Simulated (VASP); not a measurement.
All values below come from r2SCAN meta-GGA, VASP's PBE PAW potentials (set 64) (plane waves; VASP).

VASP ran on this input.

INCAR:
```
# general
SYSTEM  = As
PREC    = Accurate
ENCUT   = 480   # plane-wave cut-off (eV)
LREAL   = .FALSE.   # projection in real space or not
LASPH   = .TRUE.   # aspherical one-centre terms

# electronic loop
EDIFF   = 1E-7
NELM    = 100
ALGO    = Normal   # blocked Davidson
LMAXMIX = 4   # l cut-off of mixed one-centre charges
LMIXTAU = .TRUE.

# smearing
ISMEAR  = 0
SIGMA   = 0.05   # width (eV)

# functional
METAGGA = R2SCAN

# ions
ISIF    = 2

# output
LWAVE   = .FALSE.
LCHARG  = .FALSE.
```

KPOINTS:
```
Automatic
0
Gamma
  8 8 8
0 0 0
```

**POSCAR**
```
As
1
    5.1624092686    -1.7940592306     0.5093605565
    5.1624092686     1.7940592306     0.5093605565
    4.2459693543     0.0000000000     3.4785495487
As
2
Direct
  0.2317379449   0.2317379449   0.1625507737
  0.7884233951   0.7884233951   0.7884233952
```

POTCAR, in this order: As (PBE.64 set). Program: vasp_std.

What will the output report for the number of irreducible k-points (NKPTS), number of bands (NBANDS), largest plane-wave count, number of space-group operations, FFT grid (NGX, NGY, NGZ)?

The number of irreducible k-points (NKPTS) is 150 and the number of bands (NBANDS) is 9. The largest plane-wave count is 1372 and the number of space-group operations comes out as 4. The FFT grid (NGX, NGY, NGZ) is 40 × 40 × 40.

The compound is As in the a7 structure. This cell was strained or had an atom moved on purpose.
